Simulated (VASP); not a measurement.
# Mn in VASP: a series of runs

Mn is run at these levels: PBE; tasks: single point.

Program: VASP 6.6.1. These are calculated values, not measurements. Logs are shortened: lines on timing, memory, paths and dates and some standing lists are left out, and cuts for length are marked.

### Step 1. The cell of the first run

The cell holds a slab with vacuum, 2 atoms: a = 4.826 Å, b = 3.412 Å, c = 14.000 Å, α = 90.00°, β = 90.00°, γ = 45.00°.

### Step 2. Single point, PBE, collinear spin, antiferromagnetic start

Input file INCAR:

```
SYSTEM = Mn
PREC = Accurate
ENCUT = 520
EDIFF = 1E-7
ISMEAR = -1
SIGMA = 0.05
LREAL = .False.
LASPH = .True.
NELM = 150
ALGO = Normal
ISIF = 2
LWAVE = .False.
LCHARG = .True.
ISPIN = 2
MAGMOM = 3.5 -3.5
LORBIT = 11
LMAXMIX = 4
GGA = PE
LELF = .True.
LVHAR = .True.
NBANDS = 24
```

Input file KPOINTS:

```
Automatic mesh
0
Gamma
  9 18 1
  0 0 0
```

Input file POSCAR:

```
Mn
1.0
    4.8260000000      0.0000000000      0.0000000000
    2.4130000000      2.4130000000      0.0000000000
    0.0000000000      0.0000000000     14.0000000000
Mn
2
Direct
    0.0000000000      0.0000000000      0.5000000000
    0.5000000000      0.0000000000      0.5000000000
```

Potentials or basis: VASP PAW PBE potentials, release 64 (Mn_pv).

On the command line:

```sh
$ cat potpaw_PBE.64/Mn_pv/POTCAR > POTCAR
$ mpirun -np 1 vasp_std > vasp.out
```

OUTCAR:

```text
SYSTEM = Mn
   PREC = Accurate
   ENCUT = 520
   EDIFF = 1E-7
   ISMEAR = -1
   LREAL = .False.
   LASPH = .True.
   NELM = 150
   ISIF = 2
   ISPIN = 2
   LORBIT = 11
   GGA = PE

 ion  position               nearest neighbor table
   1  0.000  0.000  0.500-   2 2.41   2 2.41   2 2.41   2 2.41
   2  0.500  0.000  0.500-   1 2.41   1 2.41   1 2.41   1 2.41

  LATTYP: Found a simple tetragonal cell.
 ALAT       =     3.4124973260
 C/A-ratio  =     4.1025673173

  Lattice vectors:

 A1 = (   2.4130000000,  -2.4130000000,   0.0000000000)
 A2 = (   2.4130000000,   2.4130000000,   0.0000000000)
 A3 = (   0.0000000000,   0.0000000000,  14.0000000000)

Analysis of symmetry for initial positions (statically):
=====================================================================
 Subroutine PRICEL returns following result:

  LATTYP: Found a simple tetragonal cell.
 ALAT       =     2.4130000000
 C/A-ratio  =     5.8019063407

  Lattice vectors:

 A1 = (   0.0000000000,  -2.4130000000,   0.0000000000)
 A2 = (   2.4130000000,   0.0000000000,   0.0000000000)
 A3 = (   0.0000000000,   0.0000000000,  14.0000000000)

   2 primitive cells build up your supercell.

 Routine SETGRP: Setting up the symmetry group for a
 simple tetragonal supercell.

 Subroutine GETGRP returns: Found 16 space group operations
 (whereof 16 operations were pure point group operations)
 out of a pool of 16 trial point group operations.

The static configuration has the point symmetry D_4h.

Analysis of symmetry for dynamics (positions and initial velocities):
=====================================================================
 Subroutine PRICEL returns following result:

  LATTYP: Found a simple tetragonal cell.
 ALAT       =     2.4130000000
 C/A-ratio  =     5.8019063407

  Lattice vectors:

 A1 = (   0.0000000000,  -2.4130000000,   0.0000000000)
 A2 = (   2.4130000000,   0.0000000000,   0.0000000000)
 A3 = (   0.0000000000,   0.0000000000,  14.0000000000)

   2 primitive cells build up your supercell.

 Routine SETGRP: Setting up the symmetry group for a
 simple tetragonal supercell.

 Subroutine GETGRP returns: Found 16 space group operations
 (whereof 16 operations were pure point group operations)
 out of a pool of 16 trial point group operations.

The dynamic configuration has the point symmetry D_4h.

Analysis of structural, dynamic, and magnetic symmetry:
=====================================================================
 Subroutine PRICEL returns following result:

  LATTYP: Found a simple tetragonal cell.
 ALAT       =     2.4130000000
 C/A-ratio  =     5.8019063407

  Lattice vectors:

 A1 = (   0.0000000000,  -2.4130000000,   0.0000000000)
 A2 = (   2.4130000000,   0.0000000000,   0.0000000000)
 A3 = (   0.0000000000,   0.0000000000,  14.0000000000)

   2 primitive cells build up your supercell.

 Routine SETGRP: Setting up the symmetry group for a
 simple tetragonal supercell.

 Subroutine GETGRP returns: Found 16 space group operations
 (whereof 16 operations were pure point group operations)
 out of a pool of 16 trial point group operations.

The overall configuration has the point symmetry D_4h.

 Subroutine INISYM returns: Found 16 space group operations
 (whereof 16 operations are pure point group operations),
 and found     2 'primitive' translations

----------------------------------------------------------------------------------------

                                     Primitive cell

  volume of cell :      81.5160

  direct lattice vectors                    reciprocal lattice vectors
     0.000000000 -2.413000000  0.000000000     0.000000000 -0.414421881  0.000000000
     2.413000000  0.000000000  0.000000000     0.414421881  0.000000000  0.000000000
     0.000000000  0.000000000 14.000000000     0.000000000  0.000000000  0.071428571

  length of vectors
     2.413000000  2.413000000 14.000000000     0.414421881  0.414421881  0.071428571

  position of ions in fractional coordinates (direct lattice)
     0.000000000  0.000000000  0.500000000

  ion indices of the primitive-cell ions
   primitive index   ion index
                 1           1

----------------------------------------------------------------------------------------

 KPOINTS: Automatic mesh

Automatic generation of k-mesh.
 Grid dimensions read from file:
 generate k-points for:    9   18    1

 Generating k-lattice:

  Cartesian coordinates                     Fractional coordinates (reciprocal lattice)
     0.023023438 -0.023023438  0.000000000     0.111111111  0.000000000  0.000000000
     0.000000000  0.023023438  0.000000000     0.000000000  0.055555556  0.000000000
     0.000000000  0.000000000  0.071428571     0.000000000  0.000000000  1.000000000

  Length of vectors
     0.032560058  0.023023438  0.071428571

  Shift w.r.t. Gamma in fractional coordinates (k-lattice)
     0.000000000  0.000000000  0.000000000

 Subroutine IBZKPT returns following result:
 ===========================================

 Found     30 irreducible k-points:

 Following reciprocal coordinates:
            Coordinates               Weight
  0.000000  0.000000  0.000000      1.000000
  0.111111  0.000000  0.000000      4.000000
  0.222222  0.000000  0.000000      4.000000
  0.333333  0.000000  0.000000      4.000000
  0.444444  0.000000  0.000000      4.000000
  0.000000  0.055556  0.000000      4.000000
[... 16 lines left out ...]
 -0.333333  0.277778  0.000000      8.000000
 -0.222222  0.277778  0.000000      4.000000
 [... further k-points ...]
   k-points           NKPTS =     30   k-points in BZ     NKDIM =     30   number of bands    NBANDS=     24
   number of dos      NEDOS =    301   number of ions     NIONS =      2
   total plane-waves  NPLWV = 108864
   dimension x,y,z NGX =    36 NGY =   28 NGZ =  108
   dimension x,y,z NGXF=    72 NGYF=   56 NGZF=  216
   ions per type =               2
   NGX,Y,Z   is equivalent  to a cutoff of  12.40, 13.64, 12.82 a.u.
   NGXF,Y,Z  is equivalent  to a cutoff of  24.80, 27.28, 25.65 a.u.
 SYSTEM =  Mn
   PREC   = accura    normal or accurate (medium, high low for compatibility)
   ISTART =      0    job   : 0-new  1-cont  2-samecut
   ICHARG =      2    charge: 1-file 2-atom 10-const
   ISPIN  =      2    spin polarized calculation?
   LNONCOLLINEAR =      F non collinear calculations
   LSORBIT =      F    spin-orbit coupling
   LASPH  =      T    aspherical Exc in radial PAW
   ENCUT  =  520.0 eV  38.22 Ry    6.18 a.u.   8.97  6.34 26.03*2*pi/ulx,y,z
   NELM   =    150;   NELMIN=  2; NELMDL= -5     # of ELM steps
   EDIFF  = 0.1E-06   stopping-criterion for ELM
   LREAL  =      F    real-space projection
   EDIFFG = 0.1E-05   stopping-criterion for IOM
   NSW    =      0    number of steps for IOM
   IBRION =     -1    ionic relax: 0-MD 1-quasi-New 2-CG
   NFREE  =      0    steps in history (QN), initial steepest desc. (CG)
   ISIF   =      2    stress and relaxation
   ISYM   =      2    0-nonsym 1-usesym 2-fastsym
   POTIM  = 0.5000    time-step for ionic-motion
   TEBEG  =    0.0;   TEEND  =   0.0 temperature during run
   PSTRESS=    0.0 pullay stress
   NELECT =      26.0000    total number of electrons
   NUPDOWN=      -1.0000    fix difference up-down
   EMIN   =  10.00;   EMAX   =-10.00  energy-range for DOS
   EFERMI =   0.00;   METHOD = LEGACY
   ISMEAR =    -1;   SIGMA  =   0.05  broadening in eV -4-tet -1-fermi 0-gaus
   EFERMI_NEDOS =   21; number of points for ismear=-14 and -15
   IALGO  =     38    algorithm
   IMIX   =      4    mixing-type and parameters
     AMIX     =   0.40;   BMIX     =  1.00
     AMIX_MAG =   1.60;   BMIX_MAG =  1.00
  volume/ion in A,a.u.               =      81.52       550.10
  Fermi-wavevector in a.u.,A,eV,Ry     =   0.887786  1.677673 10.723627  0.788164
  Thomas-Fermi vector in A             =   2.009130
   LORBIT       =     11    0 simple, 1 ext, 2 COOP (PROOUT), +10 PAW based schemes
   GGA     = PE    functional components
   LHFCALC =     F    Hartree Fock is set to
   AEXX    =    0.0000 exact exchange contribution
   IVDW    =     0    specifies the selected vdW correction
   LEPSILON=     F    determine dielectric tensor
   LRPA    =     F    only Hartree local field effects (RPA)
 spin polarized calculation
  energy-cutoff  :      520.00
  volume of cell :      163.03
 maximum number of plane-waves:      4417
   NGX = 17   NGY = 13   NGZ = 53

 number of electron      25.9999996 magnetization       0.0000000

 number of electron      25.9999996 magnetization      -0.0000000

 Free energy of the ion-electron system (eV)
  ---------------------------------------------------
  ext. energy  EPLUGINS =         0.00000000
  ---------------------------------------------------
  free energy    TOTEN  =       -14.57246247 eV

  energy without entropy =      -14.53736452  energy(sigma->0) =      -14.55491350

 E-fermi :  -2.2848     XC(G=0):  -3.4244

 val. band max:       -2.2934533861   @ k =   0.1111   0.0000   0.0000
 cond. band min:      -2.2647179350   @ k =   0.0000   0.0556   0.0000
 fundamental gap:      0.0287354512
 Fermi energy:        -2.2848052663

 spin component 1

 k-point     1 :       0.0000    0.0000    0.0000
  band No.  band energies     occupation
      1     -52.3646      1.00000
      2     -52.1246      1.00000
      3     -52.1246      1.00000
      4     -48.8409      1.00000
      5     -48.8409      1.00000
      6     -48.6235      1.00000
[... 16 lines left out ...]
     23       5.0471      0.00000
     24       6.1549      0.00000

 k-point     2 :       0.1111    0.0000    0.0000
  band No.  band energies     occupation
      1     -52.3645      1.00000
      2     -52.1243      1.00000
      3     -52.1230      1.00000
      4     -48.8446      1.00000
      5     -48.8430      1.00000
      6     -48.6235      1.00000
[... 16 lines left out ...]
     23       5.4855      0.00000
     24       6.3323      0.00000
[... 565 lines left out ...]
     23       5.7745      0.00000
     24       6.0363      0.00000

 k-point    24 :      -0.2222    0.2778    0.0000
  band No.  band energies     occupation
      1     -52.3626      1.00000
      2     -52.1344      1.00000
      3     -52.1297      1.00000
      4     -48.8561      1.00000
      5     -48.8503      1.00000
      6     -48.6227      1.00000
[... 16 lines left out ...]
     23       5.9323      0.00000
     24       6.0956      0.00000

 [... further k-points ...]

 spin component 2

 k-point     1 :       0.0000    0.0000    0.0000
  band No.  band energies     occupation
      1     -52.3646      1.00000
      2     -52.1246      1.00000
      3     -52.1246      1.00000
      4     -48.8409      1.00000
      5     -48.8409      1.00000
      6     -48.6235      1.00000
[... 16 lines left out ...]
     23       5.0471      0.00000
     24       6.1549      0.00000

 k-point     2 :       0.1111    0.0000    0.0000
  band No.  band energies     occupation
      1     -52.3645      1.00000
      2     -52.1243      1.00000
      3     -52.1230      1.00000
      4     -48.8446      1.00000
      5     -48.8430      1.00000
      6     -48.6235      1.00000
[... 16 lines left out ...]
     23       5.4855      0.00000
     24       6.3323      0.00000
[... 565 lines left out ...]
     23       5.7745      0.00000
     24       6.0363      0.00000

 k-point    24 :      -0.2222    0.2778    0.0000
  band No.  band energies     occupation
      1     -52.3626      1.00000
      2     -52.1344      1.00000
      3     -52.1297      1.00000
      4     -48.8561      1.00000
      5     -48.8503      1.00000
      6     -48.6227      1.00000
[... 16 lines left out ...]
     23       5.9323      0.00000
     24       6.0956      0.00000

 [... further k-points ...]

------------------------ aborting loop because EDIFF is reached ----------------------------------------

  FORCE on cell =-STRESS in cart. coord.  units (eV):
  Direction    XX          YY          ZZ          XY          YZ          ZX
  --------------------------------------------------------------------------------------
  -------------------------------------------------------------------------------------
  Total       -1.0949008     -1.0949008     -0.0109720      0.0000000      0.0000000      0.0000000
  in kB      -10.7600104    -10.7600104     -0.1078261      0.0000000      0.0000000      0.0000000
  external PRESSURE =      -7.2092823 kB  Pullay stress =       0.0000000 kB

 VOLUME and BASIS-vectors are now :
 -----------------------------------------------------------------------------
  energy-cutoff  :      520.00
  volume of cell :      163.03
      direct lattice vectors                 reciprocal lattice vectors
     4.826000000  0.000000000  0.000000000     0.207210941 -0.207210941  0.000000000
     2.413000000  2.413000000  0.000000000     0.000000000  0.414421881  0.000000000
     0.000000000  0.000000000 14.000000000     0.000000000  0.000000000  0.071428571

 POSITION                                       TOTAL-FORCE (eV/Angst)
 -----------------------------------------------------------------------------------
      0.00000      0.00000      7.00000         0.000000     -0.000000     -0.000000
      2.41300      0.00000      7.00000        -0.000000      0.000000      0.000000
 -----------------------------------------------------------------------------------
    total drift:                                0.000000      0.000000      0.000000

  FREE ENERGIE OF THE ION-ELECTRON SYSTEM (eV)
  ---------------------------------------------------
  free  energy   TOTEN  =       -14.5724624704 eV

  energy  without entropy=      -14.5373645219  energy(sigma->0) =      -14.55491350

 total charge

# of ion       s       p       d       tot
------------------------------------------
    1        0.404   6.179   5.002  11.585
    2        0.404   6.179   5.002  11.585
--------------------------------------------------
tot          0.808  12.358  10.003  23.169

 magnetization (x)

# of ion       s       p       d       tot
------------------------------------------
    1        0.079   0.021   3.188   3.287
    2       -0.079  -0.021  -3.188  -3.287
--------------------------------------------------
tot         -0.000   0.000  -0.000  -0.000
```

Wall time 5.4 min (1 thread of Intel Xeon Platinum 8559C (Emerald Rapids), shared host); peak memory 0.45 GiB.

What came out:

```yaml
Free_energy: -14.5725 eV
Band_gap_on_the_k_mesh: zero (filled and empty bands overlap)
Net_moment: 0.00 μB per cell
Site_moments: Mn +3.29, -3.29 μB
Valence_electrons_inside_the_program's_atomic_spheres: Mn 11.59
```

Levels at points of the mesh, in eV from the Fermi level:
Spin up:
| k point | band 10 | band 11 | band 12 | band 13 | band 14 | band 15 | band 16 | band 17 |
| --- | --- | --- | --- | --- | --- | --- | --- | --- |
| (0.00, 0.00, 0.00) | -2.59 | -2.39 | -2.39 | 0.05 | 1.10 | 1.24 | 1.24 | 1.45 |
| (0.00, 0.50, 0.00) | -2.84 | -1.84 | -1.33 | 0.92 | 0.92 | 1.14 | 1.14 | 1.34 |
Spin down:
| k point | band 9 | band 10 | band 11 | band 12 | band 13 | band 14 | band 15 | band 16 | band 17 | band 18 |
| --- | --- | --- | --- | --- | --- | --- | --- | --- | --- | --- |
| (0.00, 0.00, 0.00) | -3.34 | -2.59 | -2.39 | -2.39 | 0.05 | 1.10 | 1.24 | 1.24 | 1.45 | 2.31 |
| (0.00, 0.50, 0.00) | -2.99 | -2.84 | -1.84 | -1.33 | 0.92 | 0.92 | 1.14 | 1.14 | 1.34 | 1.38 |

### Step 3. Single point, PBE, collinear spin, antiferromagnetic start

Changes to INCAR since step 2:

```diff
@@ -3,3 +3,3 @@
 ENCUT = 520
-EDIFF = 1E-7
+EDIFF = 1E-6
 ISMEAR = -1
@@ -14,3 +14,3 @@
 ISPIN = 2
-MAGMOM = 3.5 -3.5
+MAGMOM = 3.1 -3.1
 LORBIT = 11
```

Input file KPOINTS:

```
regular mesh
0
Gamma
  9 18 1
  0 0 0
```

POSCAR is that of step 2.

Potentials or basis: VASP PAW PBE potentials, release 64 (Mn_pv).

On the command line:

```sh
$ cat potpaw_PBE.64/Mn_pv/POTCAR > POTCAR
$ mpirun -np 1 vasp_std > vasp.out
```

Wall time 4.6 min (1 thread of Intel Xeon Platinum 8559C (Emerald Rapids), shared host); peak memory 0.46 GiB.

Results (log left out):

| Property | Result |
| --- | --- |
| Free energy | -14.5725 eV |
| Band gap on the k mesh | zero (filled and empty bands overlap) |
| Net moment | 0.00 μB per cell |
| Site moments | Mn +3.29, -3.29 μB |
| Valence electrons inside the program's atomic spheres | Mn 11.59 |

Levels at points of the mesh, in eV from the Fermi level:
Spin up:
```
           k point  band 10  band 11  band 12  band 13  band 14  band 15  band 16  band 17
(0.00, 0.00, 0.00)    -2.59    -2.39    -2.39     0.05     1.10     1.24     1.24     1.45
(0.00, 0.50, 0.00)    -2.84    -1.84    -1.33     0.92     0.92     1.14     1.14     1.34
```
Spin down:
```
           k point  band 10  band 11  band 12  band 13  band 14  band 15  band 16  band 17
(0.00, 0.00, 0.00)    -2.59    -2.39    -2.39     0.05     1.10     1.24     1.24     1.45
(0.00, 0.50, 0.00)    -2.84    -1.84    -1.33     0.92     0.92     1.14     1.14     1.34
```

(Continued in part 2 of 2.)
